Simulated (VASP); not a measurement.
Energy against volume of ZrN (rock salt). Calculation: rev-vdW-DF2, VASP's PBE PAW potentials (set 64) (plane waves; VASP). Numerical set-up: 520 eV cut-off, 14×14×14 Γ-centred mesh, first-order Methfessel-Paxton smearing of 0.10 eV, potentials Zr_sv N.

```tsv
V (Å³/atom)	E (eV/atom)
11.649	-8.60320
12.009	-8.61266
12.369	-8.60463
12.730	-8.58170
```

**Question.** Fit these four points and predict the energy of the run at 11.288 Å³/atom.

**Answer.** A cubic in V^(−2/3), the third-order Birch-Murnaghan form, passes through the four points with V0 = 12.01 Å³/atom and B0 = 259 GPa, and gives -8.5730 eV/atom there. The run gave -8.5732 eV/atom, -0.2 meV/atom from the fit; all five points give B0 = 258 GPa.

The compound is ZrN in the rock salt structure. It was relaxed first.
